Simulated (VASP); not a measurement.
Wanted: the native input for a VASP 6.6.1 run.

```yaml
Task: single point
Functional: PBE
Dispersion: D3(BJ)
Potentials_or_basis: VASP PAW PBE potentials, release 64 (Sn_d, S, Se)
Cutoff: 520 eV
k_mesh: 9 × 9 × 1
Occupations: gaussian, width 0.05 eV
Spin: no spin polarisation
Dipole_correction: yes
Further_INCAR_settings: ALGO = Normal; EDIFF = 1e-07; NBANDS = 20
```

The structure of SnSeS lies in POSCAR:

```
SnSeS
1.0
    3.6702597540      0.0000000000      0.0000000000
   -1.8351298770      3.1785381854      0.0000000000
    0.0000000000      0.0000000000     20.3330043968
Sn S Se
1 1 1
Direct
    0.0000000000      0.0000000000      0.2826327887
    0.3333333333      0.6666666667      0.3606453947
    0.3333333333      0.6666666667      0.1967244939
```

The cell was built by a generator and needn't be a form met in nature.

The cell isn't the ideal one: the clean substrate in the cell of the map.

One way to write it, as run:

INCAR

```
SYSTEM = SnSeS
ALGO = Normal ; DIPOL = 0.5 0.5 0.280
EDIFF = 1E-7 ; ENCUT = 520
GGA = PE ; IDIPOL = 3
ISIF = 2 ; ISMEAR = 0
IVDW = 12 ; LASPH = .True.
LCHARG = .True. ; LDIPOL = .True.
LELF = .True. ; LREAL = .False.
LVACPOTAV = .True. ; LVHAR = .True.
LWAVE = .False. ; NBANDS = 20
NELM = 100 ; PREC = Accurate
SIGMA = 0.05
```

KPOINTS

```
k-points
0
Gamma
  9 9 1
  0 0 0
```

Potentials or basis: VASP PAW PBE potentials, release 64 (Sn_d, S, Se).

Run with:

```bash
$ cat potpaw_PBE.64/Sn_d/POTCAR potpaw_PBE.64/S/POTCAR potpaw_PBE.64/Se/POTCAR > POTCAR
$ mpirun -np 1 vasp_std > vasp.out
```

It gave:

```yaml
Largest_force: 0.009 eV/Å
Band_gap_on_the_k_mesh: 0.23 eV, indirect (least direct gap 0.61 eV)
Dispersion_energy_per_atom: -0.245 eV
Ionisation_potential_of_the_upper_face: 5.90 eV
```

Caveat: spin-orbit coupling is left out, which moves the levels of the heavy elements.

Wall time 3 min on 1 thread of Intel(R) Xeon(R) Platinum 8259CL CPU @ 2.50GHz (Skylake/Cascade Lake), on a shared host, peak memory 0.37 GiB.
